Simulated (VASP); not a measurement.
All values below come from PW91 GGA, VASP's PBE PAW potentials (set 64) (plane waves; VASP).

The input files of a VASP run:

### POSCAR
```
Mg3Sb2
1
    2.2536460168    -3.9034295631     0.0000000000
    2.2536460168     3.9034295631     0.0000000000
    0.0000000000     0.0000000000     7.1169986416
Mg Sb
3 2
Direct
  0.0000000000   1.0000000000   1.0000000000
  0.3333330000   0.6666670000   0.6334185889
  0.6666670000   0.3333330000   0.3665814111
  0.3333330000   0.6666670000   0.2265564142
  0.6666670000   0.3333330000   0.7734435858
```

INCAR:
```
SYSTEM = Mg3Sb2
PREC = Accurate
ENCUT = 520
EDIFF = 1E-7
NELM = 100
ALGO = Normal
LREAL = .FALSE.
LASPH = .TRUE.
ISMEAR = 0
SIGMA = 0.05
GGA = 91
LMAXMIX = 4
LWAVE = .FALSE.
LCHARG = .FALSE.
ISIF = 4
IBRION = 2
NSW = 30
EDIFFG = -0.01
```

### KPOINTS
```
Automatic mesh
0
Gamma
6 6 3
0 0 0
```

POTCAR, in this order: Mg Sb (PBE.64 set). Program: vasp_std.

Unless said otherwise, spin-orbit coupling is left out, though it shifts the bands of the heavy elements here.

Q: Predict the energy per atom (σ→0), band gap (on the k-mesh).

A: 
The energy per atom (σ→0) is -2.929 eV/atom and the band gap (on the k-mesh) is 0.18 eV.

### OSZICAR
```
...
   5 F= -.14644938E+02 E0= -.14644923E+02  d E =-.216338E-03
       N       E                     dE             d eps       ncg     rms          rms(c)
DAV:   1    -0.146450239141E+02   -0.86208E-04   -0.81308E-04   480   0.180E-01    0.151E-02
DAV:   2    -0.146450119415E+02    0.11973E-04   -0.25581E-05   480   0.356E-02    0.875E-03
DAV:   3    -0.146450057067E+02    0.62348E-05   -0.16404E-05   500   0.216E-02    0.123E-03
DAV:   4    -0.146450057999E+02   -0.93193E-07   -0.11718E-06   440   0.671E-03    0.854E-04
DAV:   5    -0.146450058079E+02   -0.80065E-08   -0.30199E-08   264   0.134E-03
   6 F= -.14645006E+02 E0= -.14644992E+02  d E =-.680992E-04
```

The compound is Mg3Sb2 in the a-la2o3 structure. This cell is one point of a volume scan, at 0.94 of the reference volume. Symmetry was kept, so distortions that lower it aren't found.
